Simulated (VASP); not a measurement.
All values below come from LDA (Ceperley-Alder, Perdew-Zunger), VASP's LDA PAW potentials (set 64) (plane waves; VASP).

The input files of a VASP run:

POSCAR:
```
SnO2
1
    4.6323088854     0.0000000000     0.0000000000
    0.0000000000     4.6323088854     0.0000000000
    0.0000000000     0.0000000000     3.1309154278
Sn O
2 4
Direct
  0.0000000000   0.0000000000   0.0000000000
  0.5000000000   0.5000000000   0.5000000000
  0.3059836946   0.3059836946   0.0000000000
  0.8059836946   0.1940163054   0.5000000000
  0.1940163054   0.8059836946   0.5000000000
  0.6940163054   0.6940163054   0.0000000000
```

### KPOINTS
```
Automatic mesh
0
G
5 5 8
```

### INCAR
```
SYSTEM = SnO2
PREC = Accurate
ENCUT = 620
EDIFF = 1E-6
NELM = 100
ALGO = Normal
LREAL = .FALSE.
LASPH = .TRUE.
ISMEAR = 0
SIGMA = 0.05
LMAXMIX = 4
LWAVE = .FALSE.
LCHARG = .FALSE.
IBRION = 2
ISIF = 4
NSW = 40
EDIFFG = -0.005
```

POTCAR, in this order: Sn_d O (LDA.64 set). Program: vasp_std.

Output of the run:

OSZICAR:
```
       N       E                     dE             d eps       ncg     rms          rms(c)
DAV:   1     0.696912644344E+03    0.69691E+03   -0.29051E+04  2022   0.297E+03
DAV:   2     0.570447048792E+02   -0.63987E+03   -0.61658E+03  2064   0.744E+02
DAV:   3    -0.431661726512E+02   -0.10021E+03   -0.98712E+02  2105   0.241E+02
DAV:   4    -0.483110276805E+02   -0.51449E+01   -0.51183E+01  2218   0.593E+01
DAV:   5    -0.484683258444E+02   -0.15730E+00   -0.15720E+00  2265   0.106E+01    0.165E+01
DAV:   6    -0.421501502604E+02    0.63182E+01   -0.24011E+01  3044   0.724E+01    0.641E+00
DAV:   7    -0.421848622721E+02   -0.34712E-01   -0.21179E+00  2063   0.884E+00    0.341E+00
DAV:   8    -0.421087022081E+02    0.76160E-01   -0.27530E-01  2749   0.612E+00    0.705E-01
DAV:   9    -0.420937083339E+02    0.14994E-01   -0.75924E-02  2966   0.442E+00    0.162E-01
DAV:  10    -0.420937577740E+02   -0.49440E-04   -0.43100E-03  2275   0.529E-01    0.558E-02
DAV:  11    -0.420937738890E+02   -0.16115E-04   -0.21296E-04  2694   0.151E-01    0.197E-02
DAV:  12    -0.420937744027E+02   -0.51375E-06   -0.17764E-05  2749   0.740E-02    0.118E-02
DAV:  13    -0.420937714621E+02    0.29406E-05   -0.13727E-05  2347   0.523E-02    0.170E-03
DAV:  14    -0.420937715852E+02   -0.12303E-06   -0.16603E-06  1597   0.141E-02
   1 F= -.42093772E+02 E0= -.42093772E+02  d E =-.420938E+02
       N       E                     dE             d eps       ncg     rms          rms(c)
DAV:   1    -0.421286117523E+02   -0.34840E-01   -0.49680E+00  1908   0.160E+01    0.127E+00
DAV:   2    -0.421185007044E+02    0.10111E-01   -0.25353E-01  2305   0.466E+00    0.721E-01
DAV:   3    -0.421010707209E+02    0.17430E-01   -0.21279E-02  2721   0.196E+00    0.176E-01
DAV:   4    -0.421010359773E+02    0.34744E-04   -0.76632E-03  2533   0.656E-01    0.601E-02
DAV:   5    -0.421009843288E+02    0.51648E-04   -0.52797E-04  2178   0.227E-01    0.225E-02
DAV:   6    -0.421009834673E+02    0.86154E-06   -0.61717E-05  2780   0.951E-02    0.810E-03
DAV:   7    -0.421009831303E+02    0.33699E-06   -0.46272E-06  1968   0.228E-02
   2 F= -.42100983E+02 E0= -.42100983E+02  d E =-.721155E-02
       N       E                     dE             d eps       ncg     rms          rms(c)
DAV:   1    -0.421052265314E+02   -0.42431E-02   -0.46456E-01  1892   0.487E+00    0.388E-01
DAV:   2    -0.421043312139E+02    0.89532E-03   -0.23761E-02  2345   0.146E+00    0.220E-01
DAV:   3    -0.421027104423E+02    0.16208E-02   -0.19850E-03  2719   0.598E-01    0.526E-02
DAV:   4    -0.421027123914E+02   -0.19491E-05   -0.72586E-04  2459   0.201E-01    0.180E-02
DAV:   5    -0.421027077777E+02    0.46137E-05   -0.53204E-05  2157   0.717E-02    0.604E-03
DAV:   6    -0.421027075181E+02    0.25957E-06   -0.63398E-06  2294   0.295E-02
   3 F= -.42102708E+02 E0= -.42102708E+02  d E =-.893593E-02
       N       E                     dE             d eps       ncg     rms          rms(c)
DAV:   1    -0.421047538710E+02   -0.20461E-02   -0.19586E-01  1860   0.316E+00    0.251E-01
DAV:   2    -0.421040334309E+02    0.72044E-03   -0.42951E-03  2685   0.696E-01    0.147E-01
DAV:   3    -0.421035143378E+02    0.51909E-03   -0.49531E-04  2852   0.317E-01    0.197E-02
DAV:   4    -0.421035182138E+02   -0.38760E-05   -0.12102E-04  2321   0.833E-02    0.845E-03
DAV:   5    -0.421035180205E+02    0.19329E-06   -0.30500E-06  1811   0.195E-02
   4 F= -.42103518E+02 E0= -.42103518E+02  d E =-.810502E-03
       N       E                     dE             d eps       ncg     rms          rms(c)
DAV:   1    -0.421037741838E+02   -0.25597E-03   -0.31940E-02  1860   0.128E+00    0.101E-01
DAV:   2    -0.421036564023E+02    0.11778E-03   -0.69350E-04  2692   0.282E-01    0.591E-02
DAV:   3    -0.421035723429E+02    0.84059E-04   -0.80260E-05  2875   0.129E-01    0.799E-03
DAV:   4    -0.421035729889E+02   -0.64600E-06   -0.19893E-05  2321   0.334E-02    0.344E-03
DAV:   5    -0.421035729487E+02    0.40184E-07   -0.43610E-07  1322   0.802E-03
   5 F= -.42103573E+02 E0= -.42103573E+02  d E =-.865431E-03
```

File OUTCAR:
```
------------------------ aborting loop because EDIFF is reached ----------------------------------------
  FORCE on cell =-STRESS in cart. coord.  units (eV):
  Direction    XX          YY          ZZ          XY          YZ          ZX
  --------------------------------------------------------------------------------------
  Total        6.0766162      6.0766162      6.0696435      0.0000000      0.0000000      0.0000000
  in kB      144.9125617    144.9125617    144.7462785      0.0000000      0.0000000      0.0000000
  external PRESSURE =     144.8571340 kB  Pullay stress =       0.0000000 kB
  volume of cell :       67.18
      direct lattice vectors                 reciprocal lattice vectors
     4.610647325  0.000000000  0.000000000     0.216889285  0.000000000  0.000000000
    -0.000000000  4.610647325  0.000000000    -0.000000000  0.216889285  0.000000000
     0.000000000  0.000000000  3.160403621     0.000000000  0.000000000  0.316415281
 POSITION                                       TOTAL-FORCE (eV/Angst)
 -----------------------------------------------------------------------------------
      0.00000      0.00000      0.00000         0.000000      0.000000      0.000000
      2.30532      2.30532      1.58020         0.000000      0.000000      0.000000
      1.40833      1.40833      0.00000        -0.002649     -0.002649      0.000000
      3.71366      0.89699      1.58020        -0.002649      0.002649     -0.000000
      0.89699      3.71366      1.58020         0.002649     -0.002649      0.000000
      3.20232      3.20232      0.00000         0.002649      0.002649     -0.000000
 -----------------------------------------------------------------------------------
    total drift:                                0.000000      0.000000     -0.000000
  FREE ENERGIE OF THE ION-ELECTRON SYSTEM (eV)
  ---------------------------------------------------
  free  energy   TOTEN  =       -42.1035729487 eV

  energy  without entropy=      -42.1035729487  energy(sigma->0) =      -42.10357295

 reached required accuracy - stopping structural energy minimisation
```
(Selected blocks of OUTCAR.)

CONTCAR:
```
SnO2
   1.00000000000000
     4.6106473248161883    0.0000000000000000    0.0000000000000000
    -0.0000000000000000    4.6106473248161883    0.0000000000000000
     0.0000000000000000    0.0000000000000000    3.1604036212181303
  Sn              O
     2     4
Direct
     0.0000000000000000    0.0000000000000000    0.0000000000000000
     0.5000000000000000    0.5000000000000000    0.5000000000000000
     0.3054521821058665    0.3054521821058665    0.0000000000000000
     0.8054521821058664    0.1945478178941335    0.5000000000000000
     0.1945478178941335    0.8054521821058664    0.5000000000000000
     0.6945478178941336    0.6945478178941336    0.0000000000000000
```

OUTCAR:
```
 val. band max:        6.6343113076   @ k =   0.0000   0.0000   0.0000

 cond. band min:       8.4848338169   @ k =   0.0000   0.0000   0.0000


 Fermi energy:         6.8639969361

 k-point     1 :       0.0000    0.0000    0.0000
  band No.  band energies     occupation
      1     -14.4931      2.00000
      2     -13.5594      2.00000
      3     -13.2042      2.00000
      4     -13.1874      2.00000
      5     -13.1839      2.00000
      6     -13.1839      2.00000
      7     -13.0170      2.00000
      8     -12.8898      2.00000
      9     -12.8555      2.00000
     10     -12.8555      2.00000
     11     -12.3903      2.00000
     12     -10.3612      2.00000
     13     -10.3612      2.00000
     14      -8.0887      2.00000
     15      -1.7999      2.00000
     16       2.2828      2.00000
     17       2.3085      2.00000
     18       2.3085      2.00000
     19       3.1871      2.00000
     20       4.5004      2.00000
     21       4.8251      2.00000
     22       5.3694      2.00000
     23       5.3694      2.00000
     24       5.7938      2.00000
     25       5.7938      2.00000
     26       6.6343      2.00000
     27       8.4848      0.00000
     28      12.9174      0.00000
     29      12.9174      0.00000
     30      13.0018      0.00000
     31      17.0675      0.00000

 k-point     2 :       0.2000    0.0000    0.0000
  band No.  band energies     occupation
      1     -14.4214      2.00000
      2     -13.6345      2.00000
      3     -13.2371      2.00000
      4     -13.2071      2.00000
      5     -13.1800      2.00000
      6     -13.1798      2.00000
      7     -13.0032      2.00000
      8     -12.8998      2.00000
      9     -12.8606      2.00000
     10     -12.8603      2.00000
     11     -12.2883      2.00000
     12     -10.6688      2.00000
     13     -10.0545      2.00000
     14      -8.1970      2.00000
     15      -1.5461      2.00000
     16       1.6719      2.00000
     17       2.4579      2.00000
...
```

Unless said otherwise, spin-orbit coupling is left out, though it shifts the bands of the heavy elements here.

The compound is SnO2 in the rutile structure. This cell is one point of a volume scan, at 0.94 of the reference volume. Symmetry was kept, so distortions that lower it aren't found.
